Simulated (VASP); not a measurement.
TlRuS3, 5 atoms in the cell. The structure is cubic, space group Pm-3m (No. 221). Conventional cell: a = 4.717 Å, b = 4.717 Å, c = 4.717 Å, α = 90.00°, β = 90.00°, γ = 90.00°. Around Tl (site symmetry m-3m) lie 12 S at 3.34 Å. Ru (site symmetry m-3m) has 6 S at 2.36 Å as nearest neighbours. S (site symmetry 4/mmm) is surrounded by 2 Ru at 2.36 Å. The cell was built by a generator and needn't be a form met in nature. The cell isn't the ideal one: species swapped into the NaNiH3 type (Pm-3m, No. 221).

- Program: VASP 6.6.1
- Task: single point
- Functional: PBE
- Potentials or basis: VASP PAW PBE potentials, release 64 (Tl_d, Ru_pv, S)
- Cutoff: 520 eV
- k mesh: 8 × 8 × 8
- Occupations: gaussian, width 0.1 eV
- Spin: no spin polarisation
- Dipole correction: no
- Further INCAR settings: ALGO = Normal; EDIFF = 1e-06; NBANDS = 30

Potentials or basis: VASP PAW PBE potentials, release 64 (Tl_d, Ru_pv, S).

Command:

```bash
$ cat potpaw_PBE.64/Tl_d/POTCAR potpaw_PBE.64/Ru_pv/POTCAR potpaw_PBE.64/S/POTCAR > POTCAR
$ mpirun -np 1 vasp_std > vasp.out
```

Hardware: 1 thread of Intel(R) Xeon(R) 6975P-C (Granite Rapids), on a shared host.

Question: How long does it take, and how much memory?

Answer: Wall time 33 s on 1 thread of Intel(R) Xeon(R) 6975P-C (Granite Rapids), with other jobs on the host, peak memory 0.27 GiB. Counts: scf iterations 15, k points 35.
